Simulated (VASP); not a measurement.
Here is the system:

```
Yb
1.0
    0.00000     2.61552     2.61552
    2.61552     0.00000     2.61552
    2.61552     2.61552     0.00000
Yb
1
Cartesian
  0.00000   0.00000   0.00000
```

Method: PBE GGA with D3 dispersion (Becke-Johnson damping), VASP's PBE PAW potentials (set 64) (plane waves; VASP). Settings: 520 eV cut-off, 9×9×9 Γ-centred mesh, Gaussian smearing of 0.050 eV, potentials Yb_2.

The filled 4f shell of divalent Yb is frozen in the core of the potential, so the 4f levels are missing from the bands.

Problem. The job: Yb (fcc), 1 atom, PBE-D3(BJ), static run, 520 eV, 9×9×9 Γ-centred mesh. Roughly how much core time does it take on a busy server core?

Solution. About 6 core-seconds (one run on a shared machine, a rough figure). It had 35 irreducible k-points, 8 bands, up to 981 plane waves and 11 electronic steps.

The compound is Yb in the fcc structure. This cell is one point of a volume scan.
